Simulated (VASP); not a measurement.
Method: LDA (Ceperley-Alder, Perdew-Zunger), VASP's LDA PAW potentials (set 64) (plane waves; VASP 6.6.1).

Input for VASP

### KPOINTS
```
Automatic
0
gamma
 3 3 3
```

**INCAR**
```
SYSTEM = Mn(GaS2)2
PREC = Accurate; ENCUT = 300; LREAL = .False.
LASPH = .True.
EDIFF = 1E-6; NELM = 100; ALGO = Normal
LMAXMIX = 4
ISMEAR = -1; SIGMA = 0.01
ISPIN = 2
ISIF = 2
LWAVE = .False.; LCHARG = .False.; LORBIT = 11
```

POSCAR:
```
Mn(GaS2)2
1
   -2.6718280000     2.6718280000     5.0407570000
    2.6718280000    -2.6718280000     5.0407570000
    2.6718280000     2.6718280000    -5.0407570000
Mn Ga S
1 2 4
Direct
  0.2500000000   0.7500000000   0.5000000000
  0.7500000000   0.2500000000   0.5000000000
  0.5000000000   0.5000000000   0.0000000000
  0.3792300000   0.8791800000   0.0205100000
  0.1208200000   0.1413300000   0.5000500000
  0.8586700000   0.3587200000   0.9794900000
  0.6412800000   0.6207700000   0.4999500000
```

POTCAR, in this order: Mn_pv Ga_d S (LDA.64 set). Program: vasp_std. The INCAR's line for the spin-polarised start is left out here.

Output of the run:

**OUTCAR**
```
 ion  position               nearest neighbor table
   1  0.250  0.750  0.500-   6 2.37   5 2.37   7 2.37   4 2.37
   2  0.750  0.250  0.500-   6 2.24   5 2.24   4 2.24   7 2.24
   3  0.500  0.500  0.000-   4 2.24   5 2.24   7 2.24   6 2.24
   4  0.379  0.879  0.021-   3 2.24   2 2.24   1 2.37
   5  0.121  0.141  0.500-   3 2.24   2 2.24   1 2.37
   6  0.859  0.359  0.979-   3 2.24   2 2.24   1 2.37
   7  0.641  0.621  0.500-   3 2.24   2 2.24   1 2.37
  LATTYP: Found a body centered tetragonal cell.
 ALAT       =     5.3436560000
 C/A-ratio  =     1.8866322982
 Subroutine PRICEL returns:
 Original cell was already a primitive cell.
 Subroutine GETGRP returns: Found  4 space group operations
The static configuration has the point symmetry S_4 .
The dynamic configuration has the point symmetry S_4 .
The overall configuration has the point symmetry S_4 .
 Subroutine INISYM returns: Found  4 space group operations
 Subroutine IBZKPT returns following result:
 Found      6 irreducible k-points:

 Following reciprocal coordinates:
            Coordinates               Weight
  0.000000  0.000000  0.000000      1.000000
  0.333333 -0.000000  0.000000      8.000000
  0.333333  0.333333  0.000000      8.000000
 -0.333333  0.333333  0.000000      4.000000
 -0.333333  0.333333  0.333333      4.000000
 -0.333333 -0.333333  0.333333      2.000000
   k-points           NKPTS =      6   k-points in BZ     NKDIM =      6   number of bands    NBANDS=     39
   number of dos      NEDOS =    301   number of ions     NIONS =      7
   total plane-waves  NPLWV =  46656
   dimension x,y,z NGX =    36 NGY =   36 NGZ =   36
   dimension x,y,z NGXF=    72 NGYF=   72 NGZF=   72
   ions per type =               1   2   4
   PREC   = accura    normal or accurate (medium, high low for compatibility)
   ISTART =      0    job   : 0-new  1-cont  2-samecut
   ICHARG =      2    charge: 1-file 2-atom 10-const
   ISPIN  =      2    spin polarized calculation?
   LNONCOLLINEAR =      F non collinear calculations
   LSORBIT =      F    spin-orbit coupling
   INIWAV =      1    electr: 0-lowe 1-rand  2-diag
   ENCUT  =  300.0 eV  22.05 Ry    4.70 a.u.   8.90  8.90  8.90*2*pi/ulx,y,z
   NELM   =    100;   NELMIN=  2; NELMDL= -5     # of ELM steps
   EDIFF  = 0.1E-05   stopping-criterion for ELM
   LREAL  =      F    real-space projection
   NLSPLINE    = F    spline interpolate recip. space projectors
   LMAXMIX     =    4 max onsite mixed and CHGCAR
   VOSKOWN=      0    Vosko Wilk Nusair interpolation
   EDIFFG = 0.1E-04   stopping-criterion for IOM
   NSW    =      0    number of steps for IOM
   NBLOCK =      1;   KBLOCK =      1    inner block; outer block
   IBRION =     -1    ionic relax: 0-MD 1-quasi-New 2-CG
   NFREE  =      0    steps in history (QN), initial steepest desc. (CG)
   ISIF   =      2    stress and relaxation
   ISYM   =      2    0-nonsym 1-usesym 2-fastsym
   TEIN   =    0.0    initial temperature
   TEBEG  =    0.0;   TEEND  =   0.0 temperature during run
   SMASS  =  -3.00    Nose mass-parameter (am)
   PSTRESS=    0.0 pullay stress
   NELECT =      63.0000    total number of electrons
   EFERMI =   0.00;   METHOD = LEGACY
   ISMEAR =    -1;   SIGMA  =   0.01  broadening in eV -4-tet -1-fermi 0-gaus
   IALGO  =     38    algorithm
   LDIAG  =      T    sub-space diagonalisation (order eigenvalues)
   IMIX   =      4    mixing-type and parameters
     AMIX     =   0.40;   BMIX     =  1.00
     AMIX_MAG =   1.60;   BMIX_MAG =  1.00
     AMIN     =   0.10
   GGA     = CA    functional components
   VOSKOWN =     0    Vosko Wilk Nusair interpolation
   LHFCALC =     F    Hartree Fock is set to
   LHFONE  =     F    Hartree Fock one center treatment
   AEXX    =    0.0000 exact exchange contribution
   IVDW    =     0    specifies the selected vdW correction
...
```

### OSZICAR
```
       N       E                     dE             d eps       ncg     rms          rms(c)
DAV:   1     0.503852736195E+03    0.50385E+03   -0.22758E+04  1062   0.150E+03
DAV:   2     0.304632154239E+02   -0.47339E+03   -0.44800E+03  1008   0.460E+02
DAV:   3    -0.385947494795E+02   -0.69058E+02   -0.68083E+02  1080   0.145E+02
DAV:   4    -0.422342460767E+02   -0.36395E+01   -0.36289E+01  1209   0.375E+01
DAV:   5    -0.423397344945E+02   -0.10549E+00   -0.10544E+00  1150   0.581E+00    0.169E+01
DAV:   6    -0.408852794560E+02    0.14545E+01   -0.23560E+01  1113   0.426E+01    0.185E+01
DAV:   7    -0.398930061182E+02    0.99227E+00   -0.10058E+01  1101   0.299E+01    0.991E+00
DAV:   8    -0.399245334796E+02   -0.31527E-01   -0.86779E-01  1063   0.490E+00    0.495E+00
DAV:   9    -0.398641003268E+02    0.60433E-01   -0.23403E-01  1243   0.426E+00    0.126E+00
DAV:  10    -0.398733764213E+02   -0.92761E-02   -0.53267E-02  1111   0.180E+00    0.535E-01
DAV:  11    -0.398728218127E+02    0.55461E-03   -0.51673E-03  1126   0.471E-01    0.219E-01
DAV:  12    -0.398728430208E+02   -0.21208E-04   -0.97838E-04  1213   0.253E-01    0.116E-01
DAV:  13    -0.398728475344E+02   -0.45137E-05   -0.15369E-04  1242   0.142E-01    0.686E-02
DAV:  14    -0.398728537262E+02   -0.61918E-05   -0.19570E-05  1123   0.412E-02    0.241E-02
DAV:  15    -0.398728545755E+02   -0.84931E-06   -0.63658E-06  1081   0.374E-02
   1 F= -.39872855E+02 E0= -.39872855E+02  d E =-.675185E-17  mag=     5.0001
```

File OUTCAR:
```
------------------------ aborting loop because EDIFF is reached ----------------------------------------
  FORCE on cell =-STRESS in cart. coord.  units (eV):
  Direction    XX          YY          ZZ          XY          YZ          ZX
  --------------------------------------------------------------------------------------
  Total        0.3756788      0.3756788      0.2679375      0.0000000     -0.0000000      0.0000000
  in kB        4.1817160      4.1817160      2.9824375      0.0000004     -0.0000000      0.0000000
  external PRESSURE =       3.7819565 kB  Pullay stress =       0.0000000 kB
  volume of cell :      143.94
      direct lattice vectors                 reciprocal lattice vectors
    -2.671828000  2.671828000  5.040757000     0.000000000  0.187137795  0.099191451
     2.671828000 -2.671828000  5.040757000     0.187137795  0.000000000  0.099191451
     2.671828000  2.671828000 -5.040757000     0.187137795  0.187137795  0.000000000
 POSITION                                       TOTAL-FORCE (eV/Angst)
 -----------------------------------------------------------------------------------
      2.67183     -0.00000      2.52038        -0.000000      0.000000     -0.000000
     -0.00000      2.67183      2.52038        -0.000000      0.000000      0.000000
      0.00000      0.00000      5.04076         0.000000      0.000000     -0.000000
      1.39058     -1.28098      6.23995        -0.067974     -0.560814      0.062133
      1.39085      1.28125     -1.19920        -0.560814      0.067974     -0.062133
      1.28125      3.95281      1.19920         0.067974      0.560814      0.062133
      1.28098      1.39058      3.84156         0.560814     -0.067974     -0.062133
 -----------------------------------------------------------------------------------
    total drift:                               -0.000016     -0.000017     -0.000016
  FREE ENERGIE OF THE ION-ELECTRON SYSTEM (eV)
  ---------------------------------------------------
  free  energy   TOTEN  =       -39.8728545755 eV

  energy  without entropy=      -39.8728545755  energy(sigma->0) =      -39.87285458

 total charge

# of ion       s       p       d       tot
------------------------------------------
    1        0.282   6.241   4.963  11.485
    2        0.843   0.857  10.083  11.783
    3        0.843   0.866  10.087  11.796
    4        1.332   2.419   0.000   3.750
    5        1.332   2.419   0.000   3.750
    6        1.332   2.419   0.000   3.750
    7        1.332   2.419   0.000   3.750
--------------------------------------------------
tot          7.295  17.639  25.133  50.067

 magnetization (x)

# of ion       s       p       d       tot
------------------------------------------
    1        0.025   0.057   4.001   4.083
    2        0.015   0.023   0.009   0.048
    3        0.014   0.019   0.010   0.043
    4        0.005   0.046   0.000   0.051
    5        0.005   0.046   0.000   0.051
    6        0.005   0.046   0.000   0.051
    7        0.005   0.046   0.000   0.051
--------------------------------------------------
tot          0.074   0.285   4.020   4.379
```
(Selected blocks of OUTCAR.)

At this cut-off the stress carries a Pulay error, which pulls relaxed volumes low. The run has a spin-polarised start. Other spin orders were not tried in this run.

The structure comes from a computed database's Ga2MnS4 entry (I-4); how it stands against other phases isn't given here. The cell was not relaxed at this level: the entry's lattice vectors were scaled by 0.98 before the run, which makes the volume 5.9 % smaller than the entry's. The k-mesh is coarse (spacing up to 0.55 per Å, 2π included), so the numbers may not be converged in it.
